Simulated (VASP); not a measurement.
```xyz
4
Lattice="1.8066 1.0431 5.0338 -1.8066 1.0431 5.0338 0.0000 -2.0861 5.0338" Properties=species:S:1:pos:R:3 pbc="T T T"
Na     0.0000     0.0000     7.4711
C      0.0000     0.0000    15.0892
N      0.0000     0.0000     1.1805
O      0.0000     0.0000    13.8615
```

Calculation: PBEsol GGA, VASP's PBE PAW potentials (set 64) (plane waves; VASP). Run with 520 eV cut-off, Gaussian smearing of 0.050 eV, potentials Na_pv C N O.

**Question.** Give the energies of bands 6 to 14 at the high-symmetry points, in eV from the valence-band maximum.

**Answer.** 
| band | Γ | T | H2 | L | S0 | F |
|---|---|---|---|---|---|---|
| 6 | -6.68 | -6.34 | -6.27 | -6.34 | -6.27 | -6.27 |
| 7 | -3.91 | -3.97 | -4.70 | -5.03 | -4.67 | -4.93 |
| 8 | -3.91 | -3.97 | -4.59 | -4.12 | -4.63 | -4.17 |
| 9 | -3.07 | -3.60 | -3.05 | -2.99 | -3.02 | -3.11 |
| 10 | -0.17 | 0.00 | -0.96 | -0.97 | -0.96 | -1.25 |
| 11 | -0.17 | 0.00 | -0.61 | -0.39 | -0.64 | -0.20 |
| 12 | 4.39 | 5.10 | 6.71 | 6.09 | 6.62 | 6.59 |
| 13 | 7.93 | 7.58 | 6.84 | 7.75 | 6.94 | 7.29 |
| 14 | 7.93 | 7.58 | 9.89 | 7.76 | 9.76 | 8.20 |

The gap is indirect, 4.39 eV, from the valence maximum at T to the conduction minimum at Γ.

The structure comes from a computed database's NaCNO entry (R3m); how it stands against other phases isn't given here. It was relaxed first.
